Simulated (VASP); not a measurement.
Consider the following.

```
Ni
1.0
   -1.38372     1.38372     1.38372
    1.38372    -1.38372     1.38372
    1.38372     1.38372    -1.38372
Ni
1
Cartesian
  0.00000   0.00000   0.00000
```

Method: LDA (Ceperley-Alder, Perdew-Zunger), VASP's LDA PAW potentials (set 64) (plane waves; VASP 6.6.1). Settings: 400 eV cut-off, 17×17×17 Γ-centred mesh, first-order Methfessel-Paxton smearing of 0.10 eV, potentials Ni.

Energy and stress use the plane-wave basis of the starting cell. The run has a spin-polarised start.

Problem. The ions, cell shape and volume are relaxed. Predict the relaxed structure.

Solution. 
```
Ni
1.0
   -1.35805     1.35805     1.35805
    1.35805    -1.35805     1.35805
    1.35805     1.35805    -1.35805
Ni
1
Direct
  0.00000   0.00000   0.00000
```
Space group Im-3m (229), at a tolerance of 0.03 Å. The cell ends with 0.00 μB, on the sites 0.00 μB.

Problem. How do energy and volume change from the first to the last step?

Solution. The energy (σ→0) changes by -23.0 meV/atom and the volume by -5.5 %, in 3 ionic steps.

| step | E(σ→0) (eV) | max force (eV/Å) | pressure (GPa) | volume (Å³) |
|---|---|---|---|---|
| 1 | -6.4625 | 0.000 | -11.53 | 10.60 |
| 2 | -6.4592 | 0.000 | 16.48 | 9.47 |
| 3 | -6.4855 | 0.000 | -0.13 | 10.02 |

The structure comes from a computed database's Ni entry (Im-3m); how it stands against other phases isn't given here. This run relaxes it. Symmetry was kept, so distortions that lower it aren't found.
